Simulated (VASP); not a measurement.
# CdOs with AM05: from relaxation to properties, part 2 of 4

Aim: relax CdOs, then compute properties on the relaxed cell. The cell is invented: it takes the structure of COD entry 1524979, CdPd (space group 123 there), with some of its atoms replaced by other elements, volume scaled by an estimate. It may not be a known or stable phase.

VASP 6.6.1, plane waves and PAW; the level of theory is named at each step.

Still holding for the runs below: The k-mesh is coarse for a metal.

So far. Step 2 (Relaxing cell and atoms (AM05)): It ends with forces that vanish by symmetry and a pressure of -0.05 GPa. The relaxed cell has a = 2.731, c = 4.360 Å (conventional setting).

## 3. Second relaxation

Level of this step: AM05; plane waves and PAW (Os, Cd); invented cell (VASP).

A relaxation keeps the plane waves of the cell it began with, so it is repeated from the new cell, on a basis made for it. The mesh changes with the cell too.

File INCAR:

```
SYSTEM = CdOs
PREC = Accurate
ENCUT = 400
EDIFF = 1E-06
NELM = 100
ISMEAR = 1
SIGMA = 0.2
LREAL = .FALSE.
ALGO = Normal
GGA = AM
LORBIT = 11
LWAVE = .FALSE.
LCHARG = .FALSE.
IBRION = 2
NSW = 60
ISIF = 3
EDIFFG = -0.01
```

File POSCAR:

```
CdOs
1.0
    2.7305859305      0.0000000000      0.0000000000
    0.0000000000      2.7305859305      0.0000000000
    0.0000000000      0.0000000000      4.3601446286
Os Cd
1 1
Direct
    0.5000000000      0.5000000000      0.5000000000
    0.0000000000      0.0000000000      0.0000000000
```

File KPOINTS:

```
Automatic mesh
0
Gamma
10 10 6
0 0 0
```

PAW data sets: Os and Cd (PBE family, release 64).

Command:

```
$ mpirun -np 1 vasp_std
```

The program printed:

```text
[banner, memory and clock lines left out]
running    1 mpi-ranks, on    1 nodes
 distrk:  each k-point on    1 cores,    1 groups
 distr:  one band on    1 cores,    1 groups

 POSCAR found type information on POSCAR OsCd
 POSCAR found :  2 types and       2 ions
 [... a notice as in an earlier step ...]

 LDA part: xc-table for (Slater+PW92), standard interpolation
 POSCAR, INCAR and KPOINTS ok, starting setup
 FFT: planning ... GRIDC
 FFT: planning ... GRID_SOFT
 FFT: planning ... GRID
 WAVECAR not read
 entering main loop
       N       E                     dE             d eps       ncg     rms          rms(c)
DAV:   1     0.112731864824E+03    0.11273E+03   -0.93777E+03  2456   0.116E+03
DAV:   2    -0.782012102440E+01   -0.12055E+03   -0.11622E+03  2490   0.352E+02
DAV:   3    -0.118044346836E+02   -0.39843E+01   -0.38549E+01  2904   0.618E+01
DAV:   4    -0.118251132865E+02   -0.20679E-01   -0.20666E-01  2550   0.419E+00
DAV:   5    -0.118252124676E+02   -0.99181E-04   -0.99173E-04  2874   0.271E-01    0.137E+01
DAV:   6    -0.112900989655E+02    0.53511E+00   -0.86967E-01  2742   0.131E+01    0.817E+00
DAV:   7    -0.111732816117E+02    0.11682E+00   -0.33407E-01  2706   0.566E+00    0.217E+00
DAV:   8    -0.111672909443E+02    0.59907E-02   -0.32759E-02  2622   0.245E+00    0.167E-01
DAV:   9    -0.111671754744E+02    0.11547E-03   -0.55805E-04  2604   0.233E-01    0.932E-02
DAV:  10    -0.111671690675E+02    0.64069E-05   -0.71604E-05  2628   0.849E-02    0.428E-02
DAV:  11    -0.111671692133E+02   -0.14576E-06   -0.17376E-05  2532   0.492E-02    0.639E-03
DAV:  12    -0.111671693687E+02   -0.15540E-06   -0.37696E-07  1350   0.601E-03
   1 F= -.11167169E+02 E0= -.11166952E+02  d E =-.111672E+02
 curvature:   0.00 expect dE= 0.000E+00 dE for cont linesearch  0.000E+00
 trial: gam= 0.00000 g(F)=  0.000E+00 g(S)=  0.772E-03 ort = 0.000E+00 (trialstep = 0.100E+01)
 search vector abs. value=  0.772E-03
 bond charge predicted
       N       E                     dE             d eps       ncg     rms          rms(c)
DAV:   1    -0.111733067629E+02   -0.61375E-02   -0.16863E-01  2478   0.505E+00    0.564E-01
DAV:   2    -0.111677665150E+02    0.55402E-02   -0.12412E-02  2568   0.185E+00    0.261E-01
DAV:   3    -0.111671793762E+02    0.58714E-03   -0.14291E-03  2828   0.453E-01    0.144E-01
DAV:   4    -0.111671049008E+02    0.74475E-04   -0.10755E-04  2466   0.107E-01    0.556E-02
DAV:   5    -0.111670945163E+02    0.10385E-04   -0.14341E-05  2586   0.408E-02    0.940E-03
DAV:   6    -0.111670948545E+02   -0.33824E-06   -0.16103E-06  1582   0.168E-02
   2 F= -.11167095E+02 E0= -.11166878E+02  d E =0.745141E-04
[...]
3 F= -.11167346E+02 E0= -.11167128E+02  d E =-.177002E-03
 curvature:  -0.22 expect dE=-0.473E-04 dE for cont linesearch -0.786E-08
 trial: gam= 0.26689 g(F)=  0.297E-66 g(S)=  0.211E-03 ort = 0.521E-05 (trialstep = 0.892E+00)
 search vector abs. value=  0.269E-03
 bond charge predicted
       N       E                     dE             d eps       ncg     rms          rms(c)
DAV:   1    -0.111681503911E+02   -0.80396E-03   -0.37350E-02  2418   0.193E+00    0.163E-01
DAV:   2    -0.111675966902E+02    0.55370E-03   -0.89234E-04  2700   0.459E-01    0.832E-02
DAV:   3    -0.111674638859E+02    0.13280E-03   -0.14955E-04  2574   0.135E-01    0.410E-02
DAV:   4    -0.111674431375E+02    0.20748E-04   -0.24973E-05  2532   0.508E-02    0.126E-02
DAV:   5    -0.111674422921E+02    0.84530E-06   -0.22174E-06  2240   0.163E-02
   4 F= -.11167442E+02 E0= -.11167226E+02  d E =-.959212E-04
 trial-energy change:   -0.000096  1 .order   -0.000098   -0.000190   -0.000006
 step:   0.9218(harm=  0.9218)  dis= 0.00000  next Energy=   -11.167444 (dE=-0.981E-04)
 reached required accuracy - stopping structural energy minimisation
```

The job ended after 43 s (1 MPI rank of Intel Xeon Platinum 8488C (Sapphire Rapids), shared host; peak memory 0.15 GiB).

Parts of OUTCAR (step 3):

```text
  LATTYP: Found a simple tetragonal cell.
 ALAT       =     2.7305859305
 C/A-ratio  =     1.5967798632

The static configuration has the point symmetry D_4h.

 Found     84 irreducible k-points:

   k-points           NKPTS =     84   k-points in BZ     NKDIM =     84   number of bands    NBANDS=     14

   dimension x,y,z NGX =    18 NGY =   18 NGZ =   28
   dimension x,y,z NGXF=    36 NGYF=   36 NGZF=   56

   ENCUT  =  400.0 eV  29.40 Ry    5.42 a.u.   4.45  4.45  7.11*2*pi/ulx,y,z

   NELECT =      20.0000    total number of electrons

 E-fermi :   5.7634

 k-point     1 :       0.0000    0.0000    0.0000
  band No.  band energies     occupation
    ...
      5      -2.6846      2.00000
      6      -2.2654      2.00000
      7       1.5043      2.00000
      8       1.7396      2.00000
      9       4.8568      2.00000
     10       6.1968     -0.00898
     11       6.1968     -0.00898
     12       7.5185     -0.00000
     13      11.0924      0.00000
     14      17.1182      0.00000

 k-point     2 :       0.1000    0.0000    0.0000
  band No.  band energies     occupation
    ...
      5      -2.6664      2.00000
      6      -2.3388      2.00000
      7       1.6260      2.00000
      8       1.9751      2.00000
      9       4.1280      2.00000
     10       6.2072     -0.00739
     11       7.0627     -0.00000
     12       7.2177     -0.00000
     13      11.0170      0.00000
     14      15.6531      0.00000

  Total        0.0051949      0.0051949      0.0053927      0.0000000      0.0000000      0.0000000
  in kB        0.2563824      0.2563824      0.2661419      0.0000000      0.0000000      0.0000000
  external PRESSURE =       0.2596356 kB  Pullay stress =       0.0000000 kB

  energy-cutoff  :      400.00
  volume of cell :       32.46
      direct lattice vectors                 reciprocal lattice vectors
     2.725346213  0.000000000  0.000000000     0.366925859  0.000000000  0.000000000
     0.000000000  2.725346213 -0.000000000     0.000000000  0.366925859  0.000000000
     0.000000000 -0.000000000  4.370784948     0.000000000  0.000000000  0.228791856

 POSITION                                       TOTAL-FORCE (eV/Angst)
 -----------------------------------------------------------------------------------
      1.36267      1.36267      2.18539         0.000000      0.000000      0.000000
      0.00000      2.72535     -0.00000         0.000000     -0.000000      0.000000
 -----------------------------------------------------------------------------------
    total drift:                                0.000000     -0.000000     -0.000000

  FREE ENERGIE OF THE ION-ELECTRON SYSTEM (eV)
  ---------------------------------------------------
  free  energy   TOTEN  =       -11.1674422921 eV

  energy  without entropy=      -11.1667931013  energy(sigma->0) =      -11.16722590

 total charge
# of ion       s       p       d       tot
------------------------------------------
    1        0.602   0.489   5.975   7.066
    2        0.502   0.472   9.511  10.485
--------------------------------------------------
tot          1.104   0.961  15.486  17.552

[... 2 parts as in an earlier step ...]

[... 7 further parts left out ...]
```

The steps of the relaxation:

| step | energy less that of the first step (eV) | largest force (eV/Å) | pressure (GPa) | volume (Å³) |
| --- | --- | --- | --- | --- |
| 1 | 0.0000 | 0.0000 | -0.37 | 32.51 |
| 2 | 0.0001 | 0.0000 | 0.87 | 32.33 |
| 3 | -0.0002 | 0.0000 | 0.18 | 32.43 |
| 4 | -0.0003 | 0.0000 | 0.03 | 32.46 |

```csv
"conventional cell, symmetrised",before,after,change
a (Å),2.731,2.725,-0.2 %
b (Å),2.731,2.725,-0.2 %
c (Å),4.360,4.371,+0.2 %
volume (Å³/atom),16.25,16.23,-0.1 %
```

Final coordinates:

```xyz
2
Lattice="2.7253 0.0000 0.0000 0.0000 2.7253 0.0000 0.0000 0.0000 4.3708" Properties=species:S:1:pos:R:3 pbc="T T T"
Os    1.3627    1.3627    2.1854
Cd    0.0000    0.0000    0.0000
```

This step gave:

```
irreducible k-points            : 84
free energy (TOTEN)             : -11.17 eV
energy at zero smearing         : -11.17 eV
Fermi energy                    : 5.763 eV
pressure                        : 0.02596 GPa
SCF cycles over all ionic steps : 29
```

It ends with forces that vanish by symmetry and a pressure of 0.03 GPa. The volume moved by only 0.14 %, so the volume is settled.

## 4. Single point with fields (AM05)

The relaxed cell gets a fresh self-consistent run, on a basis set for its own volume, to fix the density and to check the remaining stress.

INCAR: that of step 3 with these lines changed.

```diff
@@ -12,6 +12,5 @@
 LWAVE = .FALSE.
-LCHARG = .FALSE.
-IBRION = 2
-NSW = 60
-ISIF = 3
-EDIFFG = -0.01
+LCHARG = .TRUE.
+ISIF = 2
+LELF = .TRUE.
+LVHAR = .TRUE.
```

File POSCAR:

```
CdOs
1.0
    2.7253462133      0.0000000000      0.0000000000
    0.0000000000      2.7253462133      0.0000000000
    0.0000000000      0.0000000000      4.3707849482
Os Cd
1 1
Direct
    0.5000000000      0.5000000000      0.5000000000
    0.0000000000      0.0000000000      0.0000000000
```

KPOINTS is that of step 3.

Command:

```
$ mpirun -np 1 vasp_std
```

The program printed:

```text
[... set-up lines as in an earlier step ...]
 entering main loop
       N       E                     dE             d eps       ncg     rms          rms(c)
DAV:   1     0.115127899905E+03    0.11513E+03   -0.94797E+03  2464   0.116E+03
DAV:   2    -0.775230898895E+01   -0.12288E+03   -0.11862E+03  2544   0.352E+02
DAV:   3    -0.118031511911E+02   -0.40508E+01   -0.39062E+01  2814   0.623E+01
DAV:   4    -0.118273927156E+02   -0.24242E-01   -0.24258E-01  2646   0.443E+00
DAV:   5    -0.118274799009E+02   -0.87185E-04   -0.87180E-04  2844   0.261E-01    0.137E+01
DAV:   6    -0.112910149409E+02    0.53646E+00   -0.86818E-01  2718   0.131E+01    0.822E+00
DAV:   7    -0.111733647610E+02    0.11765E+00   -0.34028E-01  2724   0.566E+00    0.215E+00
DAV:   8    -0.111673434463E+02    0.60213E-02   -0.32821E-02  2658   0.242E+00    0.167E-01
DAV:   9    -0.111672146932E+02    0.12875E-03   -0.57724E-04  2556   0.227E-01    0.989E-02
DAV:  10    -0.111672068544E+02    0.78389E-05   -0.81282E-05  2682   0.948E-02    0.430E-02
DAV:  11    -0.111672067181E+02    0.13629E-06   -0.19509E-05  2526   0.510E-02    0.592E-03
DAV:  12    -0.111672068990E+02   -0.18090E-06   -0.44599E-07  1386   0.666E-03
   1 F= -.11167207E+02 E0= -.11166991E+02  d E =-.648857E-03
```

It took 21 s on 1 MPI rank; peak memory 0.15 GiB.

OUTCAR, selected parts (step 4):

```text
  LATTYP: Found a simple tetragonal cell.
 ALAT       =     2.7253462133
 C/A-ratio  =     1.6037540210

The static configuration has the point symmetry D_4h.

 Found     84 irreducible k-points:

   dimension x,y,z NGX =    18 NGY =   18 NGZ =   30
   dimension x,y,z NGXF=    36 NGYF=   36 NGZF=   60

   ENCUT  =  400.0 eV  29.40 Ry    5.42 a.u.   4.44  4.44  7.13*2*pi/ulx,y,z

   NELECT =      20.0000    total number of electrons

 E-fermi :   5.7633

 k-point     1 :       0.0000    0.0000    0.0000
  band No.  band energies     occupation
    ...
      5      -2.6842      2.00000
      6      -2.2650      2.00000
      7       1.5042      2.00000
      8       1.7396      2.00000
      9       4.8568      2.00000
     10       6.1967     -0.00898
     11       6.1967     -0.00898
     12       7.5183     -0.00000
     13      11.0923      0.00000
     14      17.1182      0.00000

 k-point     2 :       0.1000    0.0000    0.0000
  band No.  band energies     occupation
    ...
      5      -2.6660      2.00000
      6      -2.3384      2.00000
      7       1.6259      2.00000
      8       1.9751      2.00000
      9       4.1279      2.00000
     10       6.2071     -0.00740
     11       7.0626     -0.00000
     12       7.2175     -0.00000
     13      11.0169      0.00000
     14      15.6530      0.00000

  Total       -0.0007749     -0.0007749      0.0012872      0.0000000      0.0000000      0.0000000
  in kB       -0.0382455     -0.0382455      0.0635281      0.0000000      0.0000000      0.0000000
  external PRESSURE =      -0.0043210 kB  Pullay stress =       0.0000000 kB

  energy-cutoff  :      400.00
  volume of cell :       32.46
      direct lattice vectors                 reciprocal lattice vectors
     2.725346213  0.000000000  0.000000000     0.366925859  0.000000000  0.000000000
     0.000000000  2.725346213  0.000000000     0.000000000  0.366925859  0.000000000
     0.000000000  0.000000000  4.370784948     0.000000000  0.000000000  0.228791856

 POSITION                                       TOTAL-FORCE (eV/Angst)
 -----------------------------------------------------------------------------------
      1.36267      1.36267      2.18539         0.000000      0.000000      0.000000
      0.00000      0.00000      0.00000         0.000000      0.000000      0.000000
 -----------------------------------------------------------------------------------
    total drift:                                0.000000     -0.000000     -0.000000

  FREE ENERGIE OF THE ION-ELECTRON SYSTEM (eV)
  ---------------------------------------------------
  free  energy   TOTEN  =       -11.1672068990 eV

  energy  without entropy=      -11.1665580421  energy(sigma->0) =      -11.16699061

[... 5 parts as in an earlier step ...]

[... 5 further parts left out ...]
```

This step gave:

```
SCF cycles : 12
pressure   : -4.32e-4 GPa
```

Valence electrons inside each PAW sphere by angular momentum. Sphere charges, by row:

```csv
atom,s (e),p (e),d (e),tot (e)
Os1,0.602,0.489,5.975,7.066
Cd2,0.502,0.472,9.511,10.48
```

ELF in the ac plane at fractional y = 0.000, with atoms of Cd within 0.2 Å of it. It is the smooth field of the valence electrons, not physical close to the nuclei.

Ten even steps from '_' (0.00) to '@' (0.44):
```
______--**++--==--++**--____
____..==**==========**==..__
::--==**++====++====++**==--
++++**++====++**++====++**++
++++======**######**======++
----==++**##%%%%%%##**++==--
====++**##%%@@@@@@%%##**++==
++++++##%%@@@@@@@@@@%%##++++
++++**##%%@@@@@@@@@@%%##**++
++++**##%%@@@@@@@@@@%%##**++
==++**##%%@@@@@@@@@@%%##**++
++++**##%%@@@@@@@@@@%%##**++
++++**##%%@@@@@@@@@@%%##**++
++++++##%%@@@@@@@@@@%%##++++
====++**##%%@@@@@@%%##**++==
----==++**##%%%%%%##**++==--
++++======**######**======++
++++**++====++**++====++**++
::--==**++====++====++**==--
____..==**==========**==..__
______--**++--==--++**--____
..____::++++==--==++++::____
```
Columns run along a (2.7 Å), rows up along c (4.4 Å). Atoms in or near the plane, at fractional coordinates: Cd at (0.00, 0.00).

Valence density in the ac plane at fractional y = 0.000, with atoms of Cd within 0.2 Å of it. It is the smooth field of the valence electrons, not physical close to the nuclei.

Ten even steps from '_' (0.2 e/Å³) to '@' (9.8 e/Å³):
```
%%##++::..__________..::++##
++++--..______________..--++
--::..__________________..::
....______________________..
____________________________
____________________________
____________________________
____________________________
____________________________
____________________________
____________________________
____________________________
____________________________
____________________________
____________________________
____________________________
____________________________
....______________________..
--::..__________________..::
++++--..______________..--++
%%##++::..__________..::++##
@@%%**--..__________..--**%%
```
Columns run along a (2.7 Å), rows up along c (4.4 Å). Atoms in or near the plane, at fractional coordinates: Cd at (0.00, 0.00).

Electrostatic potential energy in the ac plane at fractional y = 0.000, with atoms of Cd within 0.2 Å of it. With pseudopotentials it is smooth inside the atoms' cores, unlike the true potential.

Ten even steps from '_' (-16 eV) to '@' (3 eV):
```
______....--++**++--....____
______..::==**##**==::..____
......::--++######++--::....
::::::--++##%%%%%%##++--::::
--==++**##%%%%%%%%%%##**++==
######%%%%%%%%@@%%%%%%%%####
%%%%%%%%%%%%%%%%%%%%%%%%%%%%
@@@@@@@@%%%%%%%%%%%%%%@@@@@@
@@@@@@@@%%%%######%%%%@@@@@@
@@@@@@@@%%##########%%@@@@@@
@@@@@@@@%%####**####%%@@@@@@
@@@@@@@@%%##########%%@@@@@@
@@@@@@@@%%%%######%%%%@@@@@@
@@@@@@@@%%%%%%%%%%%%%%@@@@@@
%%%%%%%%%%%%%%%%%%%%%%%%%%%%
######%%%%%%%%@@%%%%%%%%####
--==++**##%%%%%%%%%%##**++==
::::::--++##%%%%%%##++--::::
......::--++######++--::....
______..::==**##**==::..____
______....--++**++--....____
________..--++**++--..______
```
Columns run along a (2.7 Å; values clipped at the 3rd and 97th percentile), rows up along c (4.4 Å). Atoms in or near the plane, at fractional coordinates: Cd at (0.00, 0.00).

In this run the pressure is 0.00 GPa, small enough to go on; single stress components reach 0.01 GPa.

[end of part 2 of 4]

[Lines on the potential files, build, host, timing and source positions are cut from VASP's logs without a mark.]

[Logs are printed without paths, hosts, clocks, repeated set-up lines and the standing remarks that a program may print on its own settings, such as how far it seeks lower states.]

[Hosts, paths, dates, database ids (printed as entryN), source tags and the programs' standing remarks are cut or masked in the printed files.]

[A measured line is paired with the nearest computed mode of its activity, which favours agreement.]

[In band tables of VASP the shares of atoms and orbitals are scaled to a sum of 1 inside the atoms' spheres.]
